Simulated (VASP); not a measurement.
Method: PBE GGA, VASP's PBE PAW potentials (set 64) (plane waves; VASP 6.6.1).

VASP input:

**KPOINTS**
```
Automatic mesh
0
Gamma
4 4 1
0 0 0
```

File POSCAR:
```
Ge(111) with 2 F and Cl
1
    8.1458700000     0.0000000000     0.0000000000
   -4.0729350000     7.0545300000     0.0000000000
    0.0000000000     0.0000000000    29.5479970000
Ge H F Cl
32 4 2 2
Direct
  0.0000326440   0.0000163220   0.3078840393
  0.1667123075   0.3333556538   0.3347870162
  0.1665885393   0.3332937696   0.4192139776
  0.3333187785   0.1666598893   0.4476319659
  0.3334400549   0.1667205275   0.5323412785
  0.0000716868   0.0000358434   0.5609386505
  0.9985293954   0.9992646977   0.6455948840
  0.1669819951   0.3334904976   0.6710818670
  0.0000326440   0.5000163220   0.3078840393
  0.1667123075   0.8333556538   0.3347870162
  0.1665885393   0.8332937696   0.4192139776
  0.3333187785   0.6666598893   0.4476319659
  0.3334400549   0.6667205275   0.5323412785
  0.0000716868   0.5000358434   0.5609386505
  0.9985293954   0.4992646977   0.6455948840
  0.1669819951   0.8334904976   0.6710818670
  0.5000704341   0.0000352170   0.3079121071
  0.6667039541   0.3333514771   0.3348238151
  0.6666816372   0.3333403186   0.4192300980
  0.8333462030   0.1666736015   0.4476843883
  0.8334711740   0.1667360870   0.5323110952
  0.5002971511   0.0001485755   0.5608073254
  0.5009841979   0.0004920989   0.6454518396
  0.6660090902   0.3330040451   0.6725359296
  0.5000704341   0.5000352170   0.3079121071
  0.6667039541   0.8333514771   0.3348238151
  0.6666816372   0.8333403186   0.4192300980
  0.8333462030   0.6666736015   0.4476843883
  0.8334711740   0.6667360870   0.5323110952
  0.5002971511   0.5001485755   0.5608073254
  0.5009841979   0.5004920989   0.6454518396
  0.6660090902   0.8330040451   0.6725359296
  0.0000171361   0.0000085680   0.2548073430
  0.0000171361   0.5000085680   0.2548073430
  0.5000513738   0.0000256869   0.2548352888
  0.5000513738   0.5000256869   0.2548352888
  0.1667211881   0.8333600940   0.7316100195
  0.1667211881   0.3333600940   0.7316100195
  0.6666390588   0.8333190294   0.7462550715
  0.6666390588   0.3333190294   0.7462550715
```

INCAR:
```
ALGO = Normal
DIPOL = 0.5 0.5 0.5
EDIFF = 1E-5
EDIFFG = -0.03
ENCUT = 450
GGA = PE
IBRION = 2
IDIPOL = 3
ISIF = 2
ISMEAR = 0
LASPH = T
LCHARG = F
LDIPOL = T
LMAXMIX = 4
LREAL = Auto
LWAVE = T
NELM = 100
NELMIN = 4
NSW = 120
PREC = Normal
SIGMA = 0.05
SYMPREC = 1E-4
SYSTEM = Ge(111) with 2 F and Cl
```

POTCAR, in this order: Ge H F Cl (PBE.64 set). Program: vasp_std.

The run wrote:

File OSZICAR:
```
       N       E                     dE             d eps       ncg     rms          rms(c)
DAV:   1     0.984043404947E+03    0.98404E+03   -0.50085E+04  1430   0.106E+03
DAV:   2    -0.179059027650E+02   -0.10019E+04   -0.96631E+03  1860   0.205E+02
DAV:   3    -0.168176179757E+03   -0.15027E+03   -0.14839E+03  1740   0.839E+01
DAV:   4    -0.174817183212E+03   -0.66410E+01   -0.65764E+01  1756   0.188E+01
DAV:   5    -0.175081032044E+03   -0.26385E+00   -0.26321E+00  1980   0.338E+00    0.164E+01
DAV:   6    -0.171436759157E+03    0.36443E+01   -0.75100E+00  2196   0.128E+01    0.974E+00
DAV:   7    -0.171118617867E+03    0.31814E+00   -0.59609E+00  1620   0.628E+00    0.466E+00
DAV:   8    -0.171050325317E+03    0.68293E-01   -0.21730E+00  1708   0.602E+00    0.192E+00
DAV:   9    -0.170983302813E+03    0.67023E-01   -0.41852E-01  1700   0.259E+00    0.806E-01
DAV:  10    -0.171000398975E+03   -0.17096E-01   -0.36480E-01  2020   0.211E+00    0.850E-01
DAV:  11    -0.170992454063E+03    0.79449E-02   -0.68126E-02  1700   0.971E-01    0.389E-01
DAV:  12    -0.170994938673E+03   -0.24846E-02   -0.22017E-02  1636   0.383E-01    0.153E-01
DAV:  13    -0.170996018771E+03   -0.10801E-02   -0.42407E-03  2004   0.241E-01    0.672E-02
DAV:  14    -0.170996593831E+03   -0.57506E-03   -0.12701E-03  1700   0.128E-01    0.738E-02
DAV:  15    -0.170996960561E+03   -0.36673E-03   -0.71878E-04  1748   0.863E-02    0.291E-02
DAV:  16    -0.170997347065E+03   -0.38650E-03   -0.25094E-04  1628   0.483E-02    0.177E-02
DAV:  17    -0.170997629331E+03   -0.28227E-03   -0.98994E-05  1572   0.294E-02    0.184E-02
DAV:  18    -0.170997876138E+03   -0.24681E-03   -0.67398E-05  1396   0.176E-02    0.163E-02
DAV:  19    -0.170998065523E+03   -0.18938E-03   -0.47350E-05  1420   0.218E-02    0.638E-03
DAV:  20    -0.170998129192E+03   -0.63669E-04   -0.67367E-06  1028   0.884E-03    0.445E-03
DAV:  21    -0.170998222588E+03   -0.93396E-04   -0.32775E-06  1028   0.791E-03    0.301E-03
DAV:  22    -0.170998275719E+03   -0.53131E-04   -0.81981E-06  1076   0.937E-03    0.487E-03
DAV:  23    -0.170998297138E+03   -0.21419E-04   -0.24100E-06   940   0.616E-03    0.203E-03
DAV:  24    -0.170998306203E+03   -0.90643E-05   -0.15150E-06   876   0.308E-03
   1 F= -.17099831E+03 E0= -.17099809E+03  d E =-.170998E+03
       N       E                     dE             d eps       ncg     rms          rms(c)
DAV:   1    -0.170998527392E+03   -0.23025E-03   -0.11624E-02  1500   0.303E-01    0.565E-02
DAV:   2    -0.170998608070E+03   -0.80677E-04   -0.95697E-04  1692   0.763E-02    0.156E-02
DAV:   3    -0.170998606418E+03    0.16521E-05   -0.34988E-05  1452   0.164E-02    0.990E-03
DAV:   4    -0.170998606489E+03   -0.71123E-07   -0.76003E-06   860   0.780E-03
   2 F= -.17099861E+03 E0= -.17099838E+03  d E =-.300286E-03
       N       E                     dE             d eps       ncg     rms          rms(c)
DAV:   1    -0.170998607636E+03   -0.12189E-05   -0.12629E-05   812   0.104E-02    0.194E-03
DAV:   2    -0.170998608209E+03   -0.57233E-06   -0.26174E-06   812   0.482E-03    0.256E-03
DAV:   3    -0.170998608298E+03   -0.89619E-07   -0.57359E-07   812   0.221E-03    0.283E-03
DAV:   4    -0.170998608409E+03   -0.11080E-06   -0.29380E-07   812   0.152E-03
   3 F= -.17099861E+03 E0= -.17099838E+03  d E =-.302207E-03
       N       E                     dE             d eps       ncg     rms          rms(c)
DAV:   1    -0.170998666281E+03   -0.57982E-04   -0.55959E-03  1474   0.206E-01    0.230E-02
DAV:   2    -0.170998702115E+03   -0.35834E-04   -0.40555E-04  1700   0.478E-02    0.103E-02
DAV:   3    -0.170998701399E+03    0.71559E-06   -0.91103E-06   996   0.907E-03    0.770E-03
DAV:   4    -0.170998701796E+03   -0.39677E-06   -0.51387E-06   812   0.700E-03
   4 F= -.17099870E+03 E0= -.17099847E+03  d E =-.933868E-04
```

File OUTCAR:
```
------------------------ aborting loop because EDIFF is reached ----------------------------------------
  FORCE on cell =-STRESS in cart. coord.  units (eV):
  Direction    XX          YY          ZZ          XY          YZ          ZX
  --------------------------------------------------------------------------------------
  Total        3.6802467      3.7848145     -1.5732343     -0.0905586      0.0316119      0.0547540
  in kB        3.4725932      3.5712608     -1.4844665     -0.0854490      0.0298283      0.0516646
  external PRESSURE =       1.8531292 kB  Pullay stress =       0.0000000 kB
  volume of cell :     1697.98
      direct lattice vectors                 reciprocal lattice vectors
     8.145870000  0.000000000  0.000000000     0.122761596  0.070876444  0.000000000
    -4.072935000  7.054530000  0.000000000     0.000000000  0.141752888  0.000000000
     0.000000000  0.000000000 29.547997000     0.000000000  0.000000000  0.033843242
 POSITION                                       TOTAL-FORCE (eV/Angst)
 -----------------------------------------------------------------------------------
      0.00041      0.00024      9.09855         0.000830      0.000479      0.002334
      0.00030      2.35168      9.89375         0.001028      0.000594      0.000589
     -0.00041      2.35127     12.38495        -0.000793     -0.000458     -0.004885
      2.03597      1.17547     13.22609         0.003875      0.002237      0.001843
      2.03663      1.17585     15.72923        -0.004166     -0.002405      0.008369
      4.07272      7.05440     16.57323         0.012278      0.007089      0.004663
      4.06279      7.04868     19.07602        -0.004971     -0.002870     -0.003380
      0.00177      2.35253     19.82909         0.002806      0.001620     -0.000307
     -2.03606      3.52750      9.09855         0.000830      0.000479      0.002334
     -2.03617      5.87894      9.89375         0.001028      0.000594      0.000589
     -2.03688      5.87853     12.38495        -0.000793     -0.000458     -0.004885
     -0.00050      4.70274     13.22609         0.003875      0.002237      0.001843
      0.00016      4.70312     15.72923        -0.004166     -0.002405      0.008369
      6.10919      3.52714     16.57323         0.012278      0.007089      0.004663
      6.09926      3.52141     19.07602        -0.004971     -0.002870     -0.003380
     -2.03469      5.87979     19.82909         0.002806      0.001620     -0.000307
      4.07359      0.00038      9.09982         0.000842      0.000486      0.004430
      4.07342      2.35179      9.89473        -0.006102     -0.003523     -0.003301
      4.07319      2.35165     12.38646        -0.001177     -0.000680      0.001299
      6.10972      1.17594     13.22711         0.002326      0.001343     -0.004953
      6.11104      1.17670     15.72995        -0.009534     -0.005505     -0.024747
      4.07348      0.00031     16.56976         0.007797      0.004502     -0.015274
      4.08030      0.00425     19.07051        -0.003501     -0.002021      0.003013
      4.06941      2.34947     19.87361         0.000246      0.000142     -0.007730
      2.03712      3.52764      9.09982         0.000842      0.000486      0.004430
      2.03695      5.87905      9.89473        -0.006102     -0.003523     -0.003301
      2.03672      5.87892     12.38646        -0.001177     -0.000680      0.001299
      4.07325      4.70321     13.22711         0.002326      0.001343     -0.004953
      4.07457      4.70397     15.72995        -0.009534     -0.005505     -0.024747
      2.03701      3.52758     16.56976         0.007797      0.004502     -0.015274
      2.04383      3.53152     19.07051        -0.003501     -0.002021      0.003013
      2.03295      5.87674     19.87361         0.000246      0.000142     -0.007730
      0.00007      0.00004      7.52884        -0.001042     -0.000602      0.011310
     -2.03640      3.52730      7.52884        -0.001042     -0.000602      0.011310
      4.07340      0.00027      7.52986         0.000144      0.000083      0.014752
      2.03693      3.52753      7.52986         0.000144      0.000083      0.014752
     -2.03582      5.87914     21.61819         0.001060      0.000612     -0.000642
      0.00065      2.35188     21.61819         0.001060      0.000612     -0.000642
      2.03620      5.87862     22.05021        -0.001944     -0.001122      0.012617
      4.07267      2.35135     22.05021        -0.001944     -0.001122      0.012617
 -----------------------------------------------------------------------------------
    total drift:                                0.011722      0.036630      0.001148
  FREE ENERGIE OF THE ION-ELECTRON SYSTEM (eV)
  ---------------------------------------------------
  free  energy   TOTEN  =      -170.9987017960 eV

  energy  without entropy=     -170.9982364860  energy(sigma->0) =     -170.99846914

 reached required accuracy - stopping structural energy minimisation
```
(Selected blocks of OUTCAR.)

File CONTCAR:
```
Ge(111) with 2 F and Cl
   1.00000000000000
     8.1458700000000004    0.0000000000000000    0.0000000000000000
    -4.0729350000000002    7.0545299999999997    0.0000000000000000
     0.0000000000000000    0.0000000000000000   29.5479969999999987
  Ge              H               F               Cl
    32     4     2     2
Direct
     0.0000673313248874    0.0000336656624437    0.3079243905601783
     0.1667149443783512    0.3333569722391742    0.3348366944540583
     0.1665995276716732    0.3332992637858334    0.4191468790043698
     0.3332520406582253    0.1666265203791123    0.4476138983894312
     0.3333597738799844    0.1666803869899883    0.5323280107605781
     0.9999644458043304    0.9999822229021652    0.5608917528062330
     0.9983401744418039    0.9991700872209018    0.6455944715548061
     0.1669566363174904    0.3334778182087473    0.6710808490318967
     0.0000673313248874    0.5000336656624437    0.3079243905601783
     0.1667149443783512    0.8333569722391743    0.3348366944540583
     0.1665995276716732    0.8332992637858334    0.4191468790043698
     0.3332520406582253    0.6666265203791124    0.4476138983894312
     0.3333597738799844    0.6666803869899882    0.5323280107605781
     0.9999644458043304    0.4999822229021653    0.5608917528062330
     0.9983401744418039    0.4991700872209019    0.6455944715548061
     0.1669566363174904    0.8334778182087474    0.6710808490318967
     0.5001071449812051    0.0000535724405981    0.3079674245328515
     0.6667459541271614    0.3333724771135829    0.3348696477866296
     0.6667073912857644    0.3333531956428835    0.4191980379257114
     0.8333853575519842    0.1666931787759943    0.4476482177301162
     0.8336015263222079    0.1668012631610991    0.5323525150517637
     0.5000884167659800    0.0000442083329891    0.5607743733741365
     0.5012057890095167    0.0006028944547539    0.6454078642944068
     0.6660898188726344    0.3330444094363149    0.6725872931916204
     0.5001071449812051    0.5000535724405981    0.3079674245328515
     0.6667459541271614    0.8333724771135829    0.3348696477866296
     0.6667073912857644    0.8333531956428835    0.4191980379257114
     0.8333853575519842    0.6666931787759944    0.4476482177301162
     0.8336015263222079    0.6668012631610991    0.5323525150517637
     0.5000884167659800    0.5000442083329890    0.5607743733741365
     0.5012057890095167    0.5006028944547538    0.6454078642944068
     0.6660898188726344    0.8330444094363150    0.6725872931916204
     0.0000106689369810    0.0000053344184896    0.2548003078766303
     0.0000106689369810    0.5000053344184897    0.2548003078766303
     0.5000754309261374    0.0000377154630722    0.2548349578038698
     0.5000754309261374    0.5000377154630723    0.2548349578038698
     0.1667724616765738    0.8333857307882873    0.7316297763058291
     0.1667724616765738    0.3333857307882873    0.7316297763058291
     0.6666231649671144    0.8333110824835585    0.7462506376648955
     0.6666231649671144    0.3333110824835585    0.7462506376648955
```

The cell was held fixed (ISIF = 2), and only the atoms were relaxed.

The cell is a thin slab with vacuum, built from Ge (diamond), with two F and two Cl atoms on its upper face and four H atoms on its lower face.
